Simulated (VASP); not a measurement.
# Gap, carriers and strain in GeMo (Fm-3m), part 2 of 3

The runs below take GeMo at its given cell and follow the band edges through several levels. The cell is generated by rule, not measured, and may not be a known phase.

VASP 6.6.1, plane waves and PAW; the level of theory is named at each step.

So far. Step 3 (Bands on a dense mesh): At -20.6 GPa the cell is away from the equilibrium volume of this level: left free, it would shrink.

The structure was built from a prototype and need not be the compound's stable phase.

### Step 4. Bands with spin-orbit coupling

This step: PBE, spin-orbit coupling; plane waves and PAW (Mo_sv, Ge_d); invented cell (VASP 6.6.1).

Spin-orbit coupling can split and shift the band edges, more so for heavy elements, so the bands are solved again with spinors.

Input file INCAR:

```
SYSTEM = GeMo
PREC = Accurate
ENCUT = 410
EDIFF = 1E-06
NELM = 100
ISMEAR = 0
SIGMA = 0.02
LREAL = .FALSE.
ALGO = Normal
GGA = PE
LNONCOLLINEAR = .TRUE.
MAGMOM = 0 0 0 0 0 0
NBANDS = 40
GGA_COMPAT = .FALSE.
LASPH = .TRUE.
LSORBIT = .TRUE.
LMAXMIX = 4
LORBIT = 11
LWAVE = .FALSE.
LCHARG = .FALSE.
KPAR = 4
ISIF = 2
```

Input file POSCAR:

```
GeMo
1.0
    0.0000000000      2.7500000000      2.7500000000
    2.7500000000      0.0000000000      2.7500000000
    2.7500000000      2.7500000000      0.0000000000
Mo Ge
1 1
Direct
    0.0000000000      0.0000000000      0.0000000000
    0.5000000000      0.5000000000      0.5000000000
```

Input file KPOINTS:

```
Automatic mesh
0
Gamma
8 8 8
0 0 0
```

Input file KPOINTS_OPT:

```
Line mode
16
Line-mode
Reciprocal
  0.00000000   0.00000000   0.00000000 GAMMA
  0.50000000   0.00000000   0.50000000 X

  0.50000000   0.00000000   0.50000000 X
  0.50000000   0.25000000   0.75000000 W

  0.50000000   0.25000000   0.75000000 W
  0.37500000   0.37500000   0.75000000 K

  0.37500000   0.37500000   0.75000000 K
  0.00000000   0.00000000   0.00000000 GAMMA

  0.00000000   0.00000000   0.00000000 GAMMA
  0.50000000   0.50000000   0.50000000 L

  0.50000000   0.50000000   0.50000000 L
  0.62500000   0.25000000   0.62500000 U

  0.62500000   0.25000000   0.62500000 U
  0.50000000   0.25000000   0.75000000 W

  0.50000000   0.25000000   0.75000000 W
  0.50000000   0.50000000   0.50000000 L

  0.50000000   0.50000000   0.50000000 L
  0.37500000   0.37500000   0.75000000 K

  0.62500000   0.25000000   0.62500000 U
  0.50000000   0.00000000   0.50000000 X
```

Potentials, in the order of the species: Mo_sv and Ge_d (PBE family, release 64).

Started as:

```
mpirun -np 4 vasp_ncl
```

The log of the run:

```text
[... set-up lines as in an earlier step ...]
 entering main loop
       N       E                     dE             d eps       ncg     rms          rms(c)
DAV:   1     0.284540002313E+03    0.28454E+03   -0.12432E+04  3136   0.277E+03
DAV:   2     0.222564091086E+02   -0.26228E+03   -0.25140E+03  2416   0.759E+02
DAV:   3    -0.134798334742E+02   -0.35736E+02   -0.34678E+02  2688   0.162E+02
DAV:   4    -0.151579272366E+02   -0.16781E+01   -0.16720E+01  2664   0.395E+01
DAV:   5    -0.151920857932E+02   -0.34159E-01   -0.34133E-01  2696   0.636E+00    0.955E+00
DAV:   6    -0.142672727882E+02    0.92481E+00   -0.54289E+00  2616   0.156E+01    0.285E+00
DAV:   7    -0.140760407431E+02    0.19123E+00   -0.71060E-01  2768   0.790E+00    0.133E+00
DAV:   8    -0.140709323812E+02    0.51084E-02   -0.43647E-02  2936   0.203E+00    0.521E-01
DAV:   9    -0.140709686414E+02   -0.36260E-04   -0.18338E-03  2648   0.379E-01    0.195E-01
DAV:  10    -0.140708792025E+02    0.89439E-04   -0.25290E-04  3120   0.230E-01    0.890E-02
DAV:  11    -0.140708853115E+02   -0.61090E-05   -0.20194E-04  2944   0.217E-01    0.260E-02
DAV:  12    -0.140708866672E+02   -0.13556E-05   -0.10693E-05  2640   0.417E-02    0.567E-03
DAV:  13    -0.140708863359E+02    0.33130E-06   -0.78221E-07  1832   0.776E-03
   1 F= -.14070886E+02 E0= -.14069985E+02  d E =-.180234E-02  mag=    -0.0000     0.0000    -0.0000
 Start KPOINTS_OPT (optional k-point list driver)
k-point batch [1-29\160]
       N       E                     dE             ncg
DAV:   1    -0.357935389335E+04   -0.21826E+05     3232
DAV:   2    -0.109197276846E+05   -0.73404E+04     2504
DAV:   3    -0.118535202794E+05   -0.93379E+03     2688
DAV:   4    -0.118968147662E+05   -0.43294E+02     2512
DAV:   5    -0.118977080624E+05   -0.89330E+00     2712
DAV:   6    -0.118977316401E+05   -0.23578E-01     2568
DAV:   7    -0.118977325644E+05   -0.92429E-03     2880
DAV:   8    -0.118977326017E+05   -0.37324E-04     2376
DAV:   9    -0.118977326035E+05   -0.17772E-05     1872
DAV:  10    -0.118977326036E+05   -0.13737E-06     1328
[...]
k-point batch [146-160\160]
       N       E                     dE             ncg
DAV:   1     0.988876366373E+04   -0.15345E+05     1648
DAV:   2     0.610062934774E+04   -0.37881E+04     1328
DAV:   3     0.561620816329E+04   -0.48442E+03     1368
DAV:   4     0.559381642375E+04   -0.22392E+02     1304
DAV:   5     0.559334864899E+04   -0.46777E+00     1368
DAV:   6     0.559333632156E+04   -0.12327E-01     1352
DAV:   7     0.559333582234E+04   -0.49921E-03     1448
DAV:   8     0.559333580279E+04   -0.19551E-04     1272
DAV:   9     0.559333580184E+04   -0.94860E-06     1024
```

Wall time 73 s (4 MPI ranks of AMD EPYC 9R14 (Zen 4), shared host); peak memory 1.1 GiB.

OUTCAR, selected parts (step 4):

```text
The static configuration has the point symmetry O_h .

 Found     29 irreducible k-points:

   k-points           NKPTS =     29   k-points in BZ     NKDIM =     29   number of bands    NBANDS=     40

   NELECT =      28.0000    total number of electrons

 E-fermi :   7.1029

 k-point     1 :       0.0000    0.0000    0.0000
  band No.  band energies     occupation
    ...
     26       6.0533      1.00000
     27       6.3601      1.00000
     28       6.3601      1.00000
     29       6.3601      1.00000
     30       6.3601      1.00000
     31       9.0730      0.00000
     32       9.0730      0.00000
     33       9.4313      0.00000
     34       9.4313      0.00000
     35       9.4313      0.00000
    ...

 k-point     2 :       0.1250    0.0000    0.0000
  band No.  band energies     occupation
    ...
     26       5.8117      1.00000
     27       6.1969      1.00000
     28       6.1969      1.00000
     29       6.2567      1.00000
     30       6.2567      1.00000
     31       8.5831      0.00000
     32       8.5831      0.00000
     33       9.9361      0.00000
     34       9.9361      0.00000
     35      10.1194      0.00000
    ...

  Total       -5.3081846     -5.3081846     -5.3081846      0.0000000      0.0000000     -0.0000000
  in kB     -204.4694930   -204.4694930   -204.4694930      0.0000000      0.0000000     -0.0000000
  external PRESSURE =    -204.4694930 kB  Pullay stress =       0.0000000 kB

 POSITION                                       TOTAL-FORCE (eV/Angst)
 -----------------------------------------------------------------------------------
      0.00000      0.00000      0.00000         0.000000      0.000000      0.000000
      2.75000      2.75000      2.75000         0.000000     -0.000000     -0.000000
 -----------------------------------------------------------------------------------
    total drift:                                0.000000      0.000000      0.000000

  FREE ENERGIE OF THE ION-ELECTRON SYSTEM (eV)
  ---------------------------------------------------
  free  energy   TOTEN  =       -14.0708863359 eV

  energy  without entropy=      -14.0690839971  energy(sigma->0) =      -14.06998517

 Spin-Orbit-Coupling matrix elements
 Ion:    1  E_soc:     -0.2053339
 Ion:    2  E_soc:     -0.0207817

 total charge
# of ion       s       p       d       tot
------------------------------------------
    1        2.198   6.073   3.865  12.137
    2        1.131   1.164  10.025  12.321
--------------------------------------------------
tot          3.330   7.237  13.891  24.457

 magnetization (x)
# of ion       s       p       d       tot
------------------------------------------
    1        0.000   0.000   0.000   0.000
    2        0.000  -0.000   0.000  -0.000
--------------------------------------------------
tot          0.000  -0.000   0.000   0.000

 magnetization (y)
# of ion       s       p       d       tot
------------------------------------------
    1        0.000   0.000  -0.000  -0.000
    2       -0.000  -0.000  -0.000  -0.000
--------------------------------------------------
tot          0.000  -0.000  -0.000  -0.000

 magnetization (z)
# of ion       s       p       d       tot
------------------------------------------
    1        0.000   0.000  -0.000  -0.000
    2       -0.000   0.000   0.000   0.000
--------------------------------------------------
tot          0.000   0.000  -0.000   0.000

[... 7 parts as in an earlier step ...]

[... 5 further parts left out ...]
```

LASPH is on here and off in scalar runs of this session, so a comparison with those holds both changes.

This step gave:

- bands: 40
- irreducible k-points: 29
- free energy (TOTEN): -14.07 eV
- energy at zero smearing: -14.07 eV
- Fermi energy: 7.103 eV
- pressure: -20.45 GPa

The spin moment in the PAW sphere vanishes on all atoms.

On-site spin-orbit energy by atom:

```csv
atom,on-site spin-orbit energy (eV)
Mo1,-0.205
Ge2,-0.021
```

The electronic bands at the labelled points (eV, zero at the Fermi level; # counts the bands kept):

```csv
point,#7,#8,#9,#10,#11,#12,#13,#14
Γ,-1.05,-1.05,-0.74,-0.74,-0.74,-0.74,1.97,1.97
0.53 of the way,-1.14,-1.14,-1.01,-1.01,-0.44,-0.44,2.03,2.03
X,-0.21,-0.21,-0.17,-0.17,0.02,0.02,0.50,0.50
0.47 of the way,-1.83,-1.83,0.25,0.25,0.53,0.53,0.67,0.67
W,-2.80,-2.80,0.53,0.53,0.67,0.67,0.75,0.75
0.53 of the way,-2.29,-2.29,0.05,0.05,0.38,0.38,0.96,0.96
K,-1.98,-1.98,-0.35,-0.35,0.31,0.31,1.04,1.04
0.53 of the way,-2.19,-2.19,-0.67,-0.67,-0.12,-0.12,1.49,1.49
Γ,-1.05,-1.05,-0.74,-0.74,-0.74,-0.74,1.97,1.97
0.47 of the way,-1.97,-1.97,-0.60,-0.60,-0.56,-0.56,0.92,0.92
L,-2.80,-2.80,0.14,0.14,0.17,0.17,0.99,0.99
0.47 of the way,-2.58,-2.58,0.06,0.06,0.16,0.16,0.85,0.85
U,-1.98,-1.98,-0.35,-0.35,0.31,0.31,1.04,1.04
0.53 of the way,-2.37,-2.37,0.14,0.14,0.40,0.40,0.93,0.93
W,-2.80,-2.80,0.53,0.53,0.67,0.67,0.75,0.75
0.53 of the way,-2.55,-2.55,0.11,0.11,0.14,0.14,0.81,0.81
L,-2.80,-2.80,0.14,0.14,0.17,0.17,0.99,0.99
0.47 of the way,-2.58,-2.58,0.06,0.06,0.16,0.16,0.85,0.85
K,-1.98,-1.98,-0.35,-0.35,0.31,0.31,1.04,1.04
jump to U,-1.98,-1.98,-0.35,-0.35,0.31,0.31,1.04,1.04
0.47 of the way,-1.27,-1.27,-0.41,-0.41,0.47,0.47,0.71,0.71
X,-0.21,-0.21,-0.17,-0.17,0.02,0.02,0.50,0.50
```

Of the projections kept (Mo, Ge), the largest for each band there; the rest of the weight can lie on other orbitals:

```csv
point,#7,#8,#9,#10,#11,#12,#13,#14
Γ,Mo 0.97,Mo 0.97,Mo 0.94,Mo 0.94,Mo 0.94,Mo 0.94,Ge 0.93,Ge 0.93
X,Ge 0.84,Ge 0.84,Mo 0.96,Mo 0.96,Ge 0.85,Ge 0.85,Mo 1.00,Mo 1.00
W,Mo 0.64,Mo 0.64,Mo 0.99,Mo 0.99,Mo 0.80,Mo 0.80,Mo 0.83,Mo 0.83
K,Mo 0.70,Mo 0.70,Mo 0.81,Mo 0.81,Mo 1.00,Mo 1.00,Mo 0.93,Mo 0.93
Γ,Mo 0.97,Mo 0.97,Mo 0.94,Mo 0.94,Mo 0.94,Mo 0.94,Ge 0.93,Ge 0.93
L,Mo 0.74,Mo 0.74,Mo 0.99,Mo 0.99,Mo 0.99,Mo 0.99,Mo 0.94,Mo 0.94
```

### Step 5. Orbitals for bands with HSE06, ENCUT 410

This step: PBE; plane waves and PAW (Mo_sv, Ge_d); invented cell (VASP 6.6.1).

The hybrid starts from PBE orbitals, which saves many expensive cycles.

Input file INCAR:

```
SYSTEM = GeMo
PREC = Accurate
ENCUT = 410
EDIFF = 1E-05
NELM = 100
ISMEAR = 0
SIGMA = 0.02
LREAL = .FALSE.
ALGO = Normal
GGA = PE
NBANDS = 20
LORBIT = 11
LWAVE = .TRUE.
LCHARG = .FALSE.
KPAR = 4
```

POSCAR is that of step 4.

Input file KPOINTS:

```
Automatic mesh
0
Gamma
4 4 4
0 0 0
```

Started as:

```
mpirun -np 4 vasp_std
```

The log of the run:

```text
[... set-up lines as in an earlier step ...]
 entering main loop
       N       E                     dE             d eps       ncg     rms          rms(c)
DAV:   1     0.216406837023E+03    0.21641E+03   -0.13034E+04   352   0.271E+03
DAV:   2     0.411711950033E+01   -0.21229E+03   -0.20645E+03   336   0.572E+02
DAV:   3    -0.146906733064E+02   -0.18808E+02   -0.18320E+02   368   0.119E+02
DAV:   4    -0.151623601602E+02   -0.47169E+00   -0.47076E+00   348   0.196E+01
DAV:   5    -0.151698113728E+02   -0.74512E-02   -0.74501E-02   368   0.280E+00    0.932E+00
DAV:   6    -0.142164727542E+02    0.95334E+00   -0.69347E+00   356   0.154E+01    0.278E+00
DAV:   7    -0.140131251861E+02    0.20335E+00   -0.90481E-01   396   0.774E+00    0.122E+00
DAV:   8    -0.140080563005E+02    0.50689E-02   -0.51144E-02   352   0.236E+00    0.320E-01
DAV:   9    -0.140076114809E+02    0.44482E-03   -0.30985E-03   408   0.593E-01    0.116E-01
DAV:  10    -0.140075673945E+02    0.44086E-04   -0.96933E-04   404   0.374E-01    0.494E-02
DAV:  11    -0.140075412027E+02    0.26192E-04   -0.16077E-04   400   0.110E-01    0.155E-02
DAV:  12    -0.140075409262E+02    0.27643E-06   -0.68551E-06   196   0.294E-02
   1 F= -.14007541E+02 E0= -.14007294E+02  d E =-.494460E-03
 writing wavefunctions
```

Wall time 2.2 s (4 MPI ranks); peak memory 0.49 GiB; 6.5 s of CPU time.

From OUTCAR (step 5):

```text
   k-points           NKPTS =      8   k-points in BZ     NKDIM =      8   number of bands    NBANDS=     20

   NELECT =      28.0000    total number of electrons

 E-fermi :   6.9546

 k-point     1 :       0.0000    0.0000    0.0000
  band No.  band energies     occupation
    ...
     11       5.9979      2.00000
     12       5.9979      2.00000
     13       5.9979      2.00000
     14       6.3613      2.00000
     15       6.3613      2.00000
     16       9.2959      0.00000
     17       9.2959      0.00000
     18       9.2959      0.00000
     19      13.1707      0.00000
     20      15.6562      0.00000

  Total       -5.3950010     -5.3950010     -5.3950010      0.0000000      0.0000000     -0.0000000
  in kB     -207.8136319   -207.8136319   -207.8136319      0.0000000      0.0000000     -0.0000000
  external PRESSURE =    -207.8136319 kB  Pullay stress =       0.0000000 kB

 POSITION                                       TOTAL-FORCE (eV/Angst)
 -----------------------------------------------------------------------------------
      0.00000      0.00000      0.00000        -0.000000      0.000000     -0.000000
      2.75000      2.75000      2.75000         0.000000     -0.000000      0.000000
 -----------------------------------------------------------------------------------
    total drift:                                0.000000      0.000000      0.000000

  FREE ENERGIE OF THE ION-ELECTRON SYSTEM (eV)
  ---------------------------------------------------
  free  energy   TOTEN  =       -14.0075409262 eV

  energy  without entropy=      -14.0070464659  energy(sigma->0) =      -14.00729370

[... 6 parts as in an earlier step ...]

[... 10 further parts left out ...]
```

Numbers from this step:

```yaml
scf_cycles: 12
bands: 20
irreducible_k_points: 8
free_energy_toten: -14.01 eV
energy_at_zero_smearing: -14.01 eV
fermi_energy: 6.955 eV
pressure: -20.78 GPa
```

The run ends at a pressure of -20.78 GPa.

### Step 6. Bands with HSE06, ENCUT 410

This step: HSE06; plane waves and PAW (Mo_sv, Ge_d); invented cell (VASP 6.6.1).

A quarter of screened exact exchange corrects much of the semilocal gap error; its cost forces a coarser mesh.

Input file INCAR:

```
SYSTEM = GeMo
PREC = Accurate
ENCUT = 410
EDIFF = 1E-06
NELM = 100
ISMEAR = 0
SIGMA = 0.02
LREAL = .FALSE.
ALGO = Normal
LHFCALC = .TRUE.
AEXX = 0.25
GGA = PE
HFSCREEN = 0.2
LASPH = .TRUE.
NBANDS = 20
PRECFOCK = Fast
LORBIT = 11
LWAVE = .FALSE.
LCHARG = .FALSE.
KPAR = 4
ISIF = 2
```

POSCAR is that of step 5.

KPOINTS is that of step 5.

KPOINTS_OPT, as its differences from that of step 4:

```diff
@@ -1,3 +1,3 @@
 Line mode
-16
+8
 Line-mode
```

The WAVECAR or CHGCAR of an earlier step is read.

Started as:

```
mpirun -np 4 vasp_std
```

The log of the run:

```text
[banner, memory and clock lines left out]
running    4 mpi-ranks, on    1 nodes
[...]
LDA part: xc-table for (Slater+PW92), standard interpolation
 found WAVECAR, reading the header
 POSCAR, INCAR and KPOINTS ok, starting setup
[...]
reading WAVECAR
 the WAVECAR file was read successfully
 initial charge from wavefunction
 entering main loop
       N       E                     dE             d eps       ncg     rms          rms(c)
DAV:   1    -0.163881952968E+02   -0.16388E+02   -0.76618E-01   404   0.116E+01    0.157E+00
DAV:   2    -0.163445967104E+02    0.43599E-01   -0.30060E-01   384   0.495E+00    0.878E-01
DAV:   3    -0.163576499857E+02   -0.13053E-01   -0.20606E-02   364   0.149E+00    0.474E-01
DAV:   4    -0.163560466834E+02    0.16033E-02   -0.23154E-02   328   0.837E-01    0.329E-01
[...]
DAV:   9    -0.163564263163E+02    0.32609E-05   -0.61234E-06   364   0.300E-02    0.192E-02
DAV:  10    -0.163564250309E+02    0.12854E-05   -0.26572E-06   276   0.140E-02    0.108E-02
DAV:  11    -0.163564248234E+02    0.20743E-06   -0.19591E-07   192   0.499E-03
   1 F= -.16356425E+02 E0= -.16355745E+02  d E =-.135867E-02
 Start KPOINTS_OPT (optional k-point list driver)
k-point batch [1-8\80]
       N       E                     dE             ncg
DAV:   1    -0.156859719082E+04   -0.52838E+04      368
DAV:   2    -0.361702687612E+04   -0.20484E+04      336
DAV:   3    -0.380288047718E+04   -0.18585E+03      344
DAV:   4    -0.381063490365E+04   -0.77544E+01      356
DAV:   5    -0.381076418482E+04   -0.12928E+00      352
DAV:   6    -0.381076710793E+04   -0.29231E-02      364
DAV:   7    -0.381076720020E+04   -0.92270E-04      360
DAV:   8    -0.381076720328E+04   -0.30804E-05      312
DAV:   9    -0.381076720341E+04   -0.13185E-06      212
k-point batch [9-16\80]
|                     _     ____    _    _    _____     _                     |
|                    | |   |  _ \  | |  | |  / ____|   | |                    |
|                    | |   | |_) | | |  | | | |  __    | |                    |
|                    |_|   |  _ <  | |  | | | | |_ |   |_|                    |
|                     _    | |_) | | |__| | | |__| |    _                     |
|                    (_)   |____/   \____/   \_____|   (_)                    |
|                                                                             |
|                                                                             |
|     internal error in CHECK_GEN_LAYOUT: G-vectors changed at ik:13 old:     |
|     776 new: 773                                                            |
|                                                                             |
|     If you are not a developer, you should not encounter this problem.      |
|     Please submit a bug report.                                             |
|                                                                             |

|                     _     ____    _    _    _____     _                     |
|                    | |   |  _ \  | |  | |  / ____|   | |                    |
|                    | |   | |_) | | |  | | | |  __    | |                    |
|                    |_|   |  _ <  | |  | | | | |_ |   |_|                    |
|                     _    | |_) | | |__| | | |__| |    _                     |
|                    (_)   |____/   \____/   \_____|   (_)                    |
|                                                                             |
|                                                                             |
|     internal error in CHECK_GEN_LAYOUT: G-vectors changed at ik:13 old:     |
|     776 new: 773                                                            |
|                                                                             |
|     If you are not a developer, you should not encounter this problem.      |
|     Please submit a bug report.                                             |
|                                                                             |

|                     _     ____    _    _    _____     _                     |
|                    | |   |  _ \  | |  | |  / ____|   | |                    |
|                    | |   | |_) | | |  | | | |  __    | |                    |
|                    |_|   |  _ <  | |  | | | | |_ |   |_|                    |
|                     _    | |_) | | |__| | | |__| |    _                     |
|                    (_)   |____/   \____/   \_____|   (_)                    |
|                                                                             |
|                                                                             |
|     internal error in CHECK_GEN_LAYOUT: G-vectors changed at ik:13 old:     |
|     776 new: 773                                                            |
|                                                                             |
|     If you are not a developer, you should not encounter this problem.      |
|     Please submit a bug report.                                             |
|                                                                             |

|                     _     ____    _    _    _____     _                     |
|                    | |   |  _ \  | |  | |  / ____|   | |                    |
|                    | |   | |_) | | |  | | | |  __    | |                    |
|                    |_|   |  _ <  | |  | | | | |_ |   |_|                    |
|                     _    | |_) | | |__| | | |__| |    _                     |
|                    (_)   |____/   \____/   \_____|   (_)                    |
|                                                                             |
|                                                                             |
|     internal error in CHECK_GEN_LAYOUT: G-vectors changed at ik:13 old:     |
|     776 new: 773                                                            |
|                                                                             |
|     If you are not a developer, you should not encounter this problem.      |
|     Please submit a bug report.                                             |
|                                                                             |

1
1
1
1
```

Run time: 86 s. Hardware: 4 MPI ranks.

The run ended with an error.

VASP's message: “internal error in CHECK_GEN_LAYOUT: G-vectors changed at ik:13 old: 776 new: 773”. No number of this run is used.

(Continued in part 3 of 3.)

[Lines on the potential files, build, host, timing and source positions are cut from VASP's logs without a mark.]

[Logs are printed without paths, hosts, clocks, repeated set-up lines and the standing remarks that a program may print on its own settings, such as how far it seeks lower states.]

[Hosts, paths, dates, database ids (printed as entryN), source tags and the programs' standing remarks are cut or masked in the printed files.]

[In band tables of VASP the shares of atoms and orbitals are scaled to a sum of 1 inside the atoms' spheres.]
